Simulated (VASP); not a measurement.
# Be4Ni (P6/mmm) in VASP: reference runs

How does Be4Ni come out in PBE? The cell is run as given.

Program: VASP 6.6.1. These are calculated values, not measurements. Logs are shortened: lines on timing, memory, paths and dates and some standing lists are left out, and cuts for length are marked.

## (1) Starting point

Symmetry: P6/mmm, No. 191, hexagonal system. The conventional cell has a = 3.542 Å, b = 3.542 Å, c = 3.729 Å, α = 90.00°, β = 90.00°, γ = 120.00°. Be (site symmetry mmm) has 4 Be at 1.77 Å and 2 Ni at 1.77 Å as nearest neighbours. Be (site symmetry 6/mmm) is surrounded by 2 Ni at 1.86 Å. Ni (site symmetry 6/mmm) has 8 Be at 1.77 to 1.86 Å as nearest neighbours.

The cell was built by a generator and needn't be a form met in nature.

## (2) Single point, PBE, collinear spin, ferromagnetic start

Contents of INCAR:

```
PREC = Accurate
ENCUT = 520
EDIFF = 1E-7
ISMEAR = -1
SIGMA = 0.05
LREAL = False
LASPH = True
NELM = 120
ALGO = Normal
ISIF = 2
LWAVE = False
LCHARG = False
ISPIN = 2
MAGMOM = 0 0 0 0 1
LORBIT = 11
LMAXMIX = 4
GGA = PE
NBANDS = 21
```

Contents of KPOINTS:

```
Automatic mesh
0
Gamma
  9 9 7
```

Contents of POSCAR:

```
Be4Ni
1.0
    3.5422415200      0.0000000000      0.0000000000
   -1.7711207600      3.0676711400      0.0000000000
    0.0000000000      0.0000000000      3.7286888500
Be Ni
4 1
Direct
    0.5000000000      0.0000000000      0.5000000000
    0.0000000000      0.5000000000      0.5000000000
    0.5000000000      0.5000000000      0.5000000000
    0.0000000000      0.0000000000      0.0000000000
    0.0000000000      0.0000000000      0.5000000000
```

Potentials or basis: VASP PAW PBE potentials, release 64 (Be, Ni).

Run with:

```sh
> cat potpaw_PBE.64/Be/POTCAR potpaw_PBE.64/Ni/POTCAR > POTCAR
> mpirun -np 1 vasp_std > vasp.out
```

OUTCAR:

```text
PREC = Accurate
   ENCUT = 520
   EDIFF = 1E-7
   ISMEAR = -1
   LREAL = False
   LASPH = True
   NELM = 120
   ISIF = 2
   ISPIN = 2
   LORBIT = 11
   GGA = PE

 ion  position               nearest neighbor table
   1  0.500  0.000  0.500-   2 1.77   3 1.77   3 1.77   2 1.77   5 1.77   5 1.77
   2  0.000  0.500  0.500-   1 1.77   5 1.77   5 1.77   1 1.77   3 1.77   3 1.77
   3  0.500  0.500  0.500-   1 1.77   5 1.77   1 1.77   5 1.77   2 1.77   2 1.77
   4  0.000  0.000  0.000-   5 1.86   5 1.86
   5  0.000  0.000  0.500-   2 1.77   3 1.77   2 1.77   3 1.77   1 1.77   1 1.77   4 1.86   4 1.86

  LATTYP: Found a hexagonal cell.
 ALAT       =     3.5422415200
 C/A-ratio  =     1.0526354087

  Lattice vectors:

 A1 = (   3.5422415200,   0.0000000000,   0.0000000000)
 A2 = (  -1.7711207600,   3.0676711400,   0.0000000000)
 A3 = (   0.0000000000,   0.0000000000,   3.7286888500)

Analysis of symmetry for initial positions (statically):
=====================================================================
 Subroutine PRICEL returns:
 Original cell was already a primitive cell.

 Routine SETGRP: Setting up the symmetry group for a
 hexagonal supercell.

 Subroutine GETGRP returns: Found 24 space group operations
 (whereof 24 operations were pure point group operations)
 out of a pool of 24 trial point group operations.

The static configuration has the point symmetry D_6h.

Analysis of symmetry for dynamics (positions and initial velocities):
=====================================================================
 Subroutine PRICEL returns:
 Original cell was already a primitive cell.

 Routine SETGRP: Setting up the symmetry group for a
 hexagonal supercell.

 Subroutine GETGRP returns: Found 24 space group operations
 (whereof 24 operations were pure point group operations)
 out of a pool of 24 trial point group operations.

The dynamic configuration has the point symmetry D_6h.

Analysis of structural, dynamic, and magnetic symmetry:
=====================================================================
 Subroutine PRICEL returns:
 Original cell was already a primitive cell.

 Routine SETGRP: Setting up the symmetry group for a
 hexagonal supercell.

 Subroutine GETGRP returns: Found 24 space group operations
 (whereof 24 operations were pure point group operations)
 out of a pool of 24 trial point group operations.
[... 130 lines left out ...]
  Thomas-Fermi vector in A             =   2.383213
   LORBIT       =     11    0 simple, 1 ext, 2 COOP (PROOUT), +10 PAW based schemes
   GGA     = PE    functional components
   LHFCALC =     F    Hartree Fock is set to
   AEXX    =    0.0000 exact exchange contribution
   IVDW    =     0    specifies the selected vdW correction
   LEPSILON=     F    determine dielectric tensor
   LRPA    =     F    only Hartree local field effects (RPA)
 spin polarized calculation
  energy-cutoff  :      520.00
  volume of cell :       40.52
 maximum number of plane-waves:      1111
 NGX is ok and might be reduce to    28
   NGX = 13   NGY = 13   NGZ = 13

 number of electron      17.9999991 magnetization       0.0001385

 number of electron      17.9999991 magnetization      -0.0001001

 Free energy of the ion-electron system (eV)
  ---------------------------------------------------
  ext. energy  EPLUGINS =         0.00000000
  ---------------------------------------------------
  free energy    TOTEN  =       -12.37709926 eV

  energy without entropy =      -12.36539741  energy(sigma->0) =      -12.37124833

 E-fermi :   6.9789     XC(G=0): -10.9515

 val. band max:        6.9737266536   @ k =   0.3333   0.0000   0.2857
 cond. band min:       6.9897687556   @ k =   0.4444   0.0000   0.2857
 fundamental gap:      0.0160421020
 Fermi energy:         6.9788691961

 spin component 1

 k-point     1 :       0.0000    0.0000    0.0000
  band No.  band energies     occupation
      1      -2.8261      1.00000
      2       2.3328      1.00000
      3       2.5025      1.00000
      4       2.5025      1.00000
      5       3.3142      1.00000
      6       3.3142      1.00000
[... 565 lines left out ...]
     20      22.6180      0.00000
     21      24.4601      0.00000

 [... further k-points ...]

 spin component 2

 k-point     1 :       0.0000    0.0000    0.0000
  band No.  band energies     occupation
      1      -2.8261      1.00000
      2       2.3330      1.00000
      3       2.5026      1.00000
      4       2.5026      1.00000
      5       3.3143      1.00000
      6       3.3143      1.00000
[... 565 lines left out ...]
     20      22.6179      0.00000
     21      24.4602      0.00000

 [... further k-points ...]
[... 5 lines left out ...]
  --------------------------------------------------------------------------------------
  -------------------------------------------------------------------------------------
  Total       35.7244625     35.7244625      8.0020309      0.0000000      0.0000000      0.0000000
  in kB     1412.6454398   1412.6454373    316.4227426      0.0000000      0.0000000      0.0000000
  external PRESSURE =    1047.2378732 kB  Pullay stress =       0.0000000 kB

 VOLUME and BASIS-vectors are now :
 -----------------------------------------------------------------------------
  energy-cutoff  :      520.00
  volume of cell :       40.52
      direct lattice vectors                 reciprocal lattice vectors
     3.542241520  0.000000000  0.000000000     0.282307119  0.162990092  0.000000000
    -1.771120760  3.067671140  0.000000000     0.000000000  0.325980183  0.000000000
     0.000000000  0.000000000  3.728688850     0.000000000  0.000000000  0.268190788

 POSITION                                       TOTAL-FORCE (eV/Angst)
 -----------------------------------------------------------------------------------
      1.77112      0.00000      1.86434         0.000000      0.000000      0.000000
     -0.88556      1.53384      1.86434        -0.000000      0.000000      0.000000
      0.88556      1.53384      1.86434        -0.000000      0.000000      0.000000
      0.00000      0.00000      0.00000        -0.000000      0.000000      0.000000
      0.00000      0.00000      1.86434        -0.000000      0.000000      0.000000
 -----------------------------------------------------------------------------------
    total drift:                               -0.000000     -0.000000      0.000000

  FREE ENERGIE OF THE ION-ELECTRON SYSTEM (eV)
  ---------------------------------------------------
  free  energy   TOTEN  =       -12.3770992560 eV

  energy  without entropy=      -12.3653974109  energy(sigma->0) =      -12.37124833

 total charge

# of ion       s       p       d       tot
------------------------------------------
    1        0.678   1.209   0.000   1.887
    2        0.678   1.209   0.000   1.887
    3        0.678   1.209   0.000   1.887
    4        0.497   0.648   0.000   1.145
    5        0.930   1.304   8.688  10.921
--------------------------------------------------
tot          3.460   5.578   8.688  17.726

 magnetization (x)

# of ion       s       p       d       tot
------------------------------------------
    1        0.000  -0.000   0.000  -0.000
    2        0.000  -0.000   0.000  -0.000
    3        0.000  -0.000   0.000  -0.000
    4        0.000  -0.000   0.000  -0.000
    5       -0.000  -0.000   0.000   0.000
--------------------------------------------------
tot          0.000  -0.000   0.000   0.000
```

OSZICAR:

```text
N       E                     dE             d eps       ncg     rms          rms(c)
DAV:   1     0.922990514865E+02    0.92299E+02   -0.76504E+03  4048   0.887E+02
DAV:   2    -0.113834574648E+02   -0.10368E+03   -0.91708E+02  4150   0.216E+02
DAV:   3    -0.182869094387E+02   -0.69035E+01   -0.67212E+01  4908   0.611E+01
DAV:   4    -0.183696478264E+02   -0.82738E-01   -0.82657E-01  4747   0.663E+00
DAV:   5    -0.183706950772E+02   -0.10473E-02   -0.10472E-02  4832   0.730E-01    0.210E+01
DAV:   6    -0.180873625081E+02    0.28333E+00   -0.30799E+01  4832   0.126E+02    0.166E+01
DAV:   7    -0.126671999091E+02    0.54202E+01   -0.11919E+01  5283   0.699E+01    0.485E+00
DAV:   8    -0.124675788675E+02    0.19962E+00   -0.65344E-01  4458   0.476E+00    0.323E+00
DAV:   9    -0.123823088495E+02    0.85270E-01   -0.12756E-01  5516   0.769E+00    0.153E+00
DAV:  10    -0.123779570197E+02    0.43518E-02   -0.24125E-02  4552   0.135E+00    0.584E-01
DAV:  11    -0.123770923734E+02    0.86465E-03   -0.12124E-03  6033   0.628E-01    0.348E-01
DAV:  12    -0.123770548179E+02    0.37555E-04   -0.80302E-04  5322   0.443E-01    0.797E-02
DAV:  13    -0.123770984293E+02   -0.43611E-04   -0.11988E-04  4562   0.825E-02    0.234E-02
DAV:  14    -0.123770993183E+02   -0.88902E-06   -0.56467E-06  4890   0.311E-02    0.149E-02
DAV:  15    -0.123770992560E+02    0.62387E-07   -0.82914E-07  4443   0.729E-03
   1 F= -.12377099E+02 E0= -.12371248E+02  d E =-.117018E-01  mag=    -0.0000
```

stdout:

```text
POSCAR found type information on POSCAR BeNi
 POSCAR found :  2 types and       5 ions
 scaLAPACK will be used
 LDA part: xc-table for (Slater+PW92), standard interpolation
 POSCAR, INCAR and KPOINTS ok, starting setup
 FFT: planning ... GRIDC
 FFT: planning ... GRID_SOFT
 FFT: planning ... GRID
 WAVECAR not read
 entering main loop
```

It took 35 s on 1 thread of Intel Xeon 6975P-C (Granite Rapids), shared host; peak memory 0.21 GiB.

Results:

```yaml
Free_energy: -12.3771 eV
Pressure: 104.7 GPa
Band_gap_on_the_k_mesh: none (metal or under the smearing width)
Net_moment: 0.00 μB per cell
Valence_electrons_inside_the_program's_atomic_spheres: Be 1.89, 1.15; Ni 10.92
```

Caveat: the pressure on the cell as given is tens of GPa.
